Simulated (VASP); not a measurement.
Computed with HSE06 screened hybrid, VASP's PBE PAW potentials (set 64) (plane waves; VASP).

The input files of a VASP run:

KPOINTS:
```
Regular mesh
0
Gamma
1 1 1
```

### POSCAR
```
AsSi63
1
   10.9370747004     0.0000000000     0.0000000000
    0.0000000000    10.9370747004     0.0000000000
    0.0000000000     0.0000000000    10.9370747004
Si As
63 1
Direct
  0.4999398601   0.0001293512   0.0002095565
  0.6254447794   0.1259287116   0.1261321807
  0.7498557968   0.2500739490   0.0007842803
  0.8741031992   0.3744802645   0.1260301893
  0.7498232717   0.0005190001   0.2503234761
  0.8741793344   0.1259866385   0.3745014486
  0.0000130817   0.9999924467   0.9999848587
  0.1256321453   0.1256479436   0.1255929134
  0.2503311194   0.2502578017   0.9996190476
  0.3744699510   0.3743906358   0.1258977227
  0.4999604808   0.4999257828   0.0002103517
  0.6256537344   0.6256647708   0.1256319401
  0.7498099855   0.7498096139   0.9994728202
  0.8743953866   0.8744115858   0.1256060067
  0.2503399815   0.9997287478   0.2503404235
  0.3745031388   0.1259884710   0.3744627028
  0.4999555682   0.2499067429   0.2498877949
  0.6312206899   0.3694122804   0.3694031142
  0.7506047783   0.5005771459   0.2495958095
  0.8743882938   0.6257848146   0.3744823066
  0.4999713637   0.0000853435   0.4999559052
  0.6256015297   0.1256837411   0.6256060088
  0.7505698874   0.2495834018   0.5004475050
  0.8745189552   0.3743008859   0.6257180051
  0.7497713460   0.9994654966   0.7497858737
  0.8744256646   0.1256268473   0.8744094859
  0.9999266202   0.4999759145   0.0003165451
  0.1258615605   0.6254612359   0.1260120018
  0.2501274087   0.7499103838   0.0007474944
  0.3744823710   0.8742574088   0.1260121184
  0.9996096433   0.2502974771   0.2502728962
  0.1258355064   0.3744650604   0.3744100624
  0.2496779014   0.4998191711   0.2496544613
  0.3687936798   0.6316091120   0.3688141846
  0.5005288870   0.7506898147   0.2494500127
  0.6257206932   0.8742908196   0.3745315413
  0.9998665931   0.9999657890   0.5000300059
  0.1258458440   0.1257888990   0.6254652925
  0.2495703737   0.2496591039   0.4998744863
  0.3680971178   0.3686538586   0.6323190215
  0.6311555018   0.6309283262   0.6318173612
  0.7502652487   0.7501942707   0.4999167123
  0.8739582064   0.8741041457   0.6254744581
  0.2502467175   0.0005952707   0.7498129433
  0.3745155988   0.1258898892   0.8742536303
  0.5004497094   0.2494493666   0.7507594324
  0.6257172824   0.3742553166   0.8746593236
  0.7507750541   0.4993600534   0.7508941654
  0.8742753206   0.6255227530   0.8742748103
  0.0005681045   0.7498637225   0.2502846512
  0.1259232210   0.8743126851   0.3745033143
  0.0000623894   0.4999802048   0.4999753679
  0.1255152027   0.6257909232   0.6255901806
  0.2494092520   0.7507137735   0.5004433364
  0.3743937533   0.8743939804   0.6256874804
  0.0007022799   0.2501347629   0.7498604031
  0.1257148945   0.3744528911   0.8744628941
  0.2489644035   0.5008343061   0.7511698902
  0.3743544808   0.6258590650   0.8746854261
  0.4995410450   0.7506298245   0.7507804354
  0.6255183225   0.8742976428   0.8742877829
  0.9993846482   0.7499040026   0.7497748049
  0.1256311753   0.8744350887   0.8743804303
  0.4993706644   0.4999552710   0.5009549132
```

### INCAR
```
SYSTEM = AsSi63
PREC = Normal; ENCUT = 400; LREAL = Auto
LASPH = .TRUE.; ISYM = 0; NELECT = 258.0
EDIFF = 1E-5; NELM = 50; NELMIN = 4
ALGO = Normal; LMAXMIX = 4
ISMEAR = 0; SIGMA = 0.05
GGA = PE; LHFCALC = .TRUE.; AEXX = 0.25
HFSCREEN = 0.2; PRECFOCK = Fast
ISIF = 0
LWAVE = .FALSE.; LCHARG = .FALSE.
```

POTCAR, in this order: Si As (PBE.64 set). Program: vasp_gam. Read from the step before: WAVECAR.

The cell is charged, with a uniform compensating background. The supercell is sampled at Γ alone, which is coarse: total energies, pressure and levels can be off, energies of defects by several tenths of an eV.

Predict the energy per atom (σ→0), largest force.

```
Quantity                       Result
---------------------  --------------
energy per atom (σ→0)  -6.090 eV/atom
largest force              0.095 eV/Å
```

**OSZICAR**
```
...
DAV:   4    -0.389757894800E+03    0.62027E-02   -0.18075E-03   358   0.869E-02    0.435E+00
DAV:   5    -0.389755700745E+03    0.21941E-02   -0.59351E-04   342   0.511E-02    0.249E+00
DAV:   6    -0.389754954455E+03    0.74629E-03   -0.22229E-04   342   0.314E-02    0.141E+00
DAV:   7    -0.389754708905E+03    0.24555E-03   -0.82555E-05   342   0.189E-02    0.802E-01
DAV:   8    -0.389754631611E+03    0.77294E-04   -0.27299E-05   206   0.111E-02    0.459E-01
DAV:   9    -0.389754611734E+03    0.19878E-04   -0.11920E-05   198   0.754E-03    0.260E-01
DAV:  10    -0.389754608105E+03    0.36292E-05   -0.42588E-06   182   0.450E-03
   1 F= -.38975461E+03 E0= -.38975461E+03  d E =-.165904E-10
```

The cell is a supercell with a defect, built from Si (diamond): As_Si, charge -1. The cell's shape comes from a PBE relaxation. The run is not spin-polarised, so no state with unpaired spins was tried.
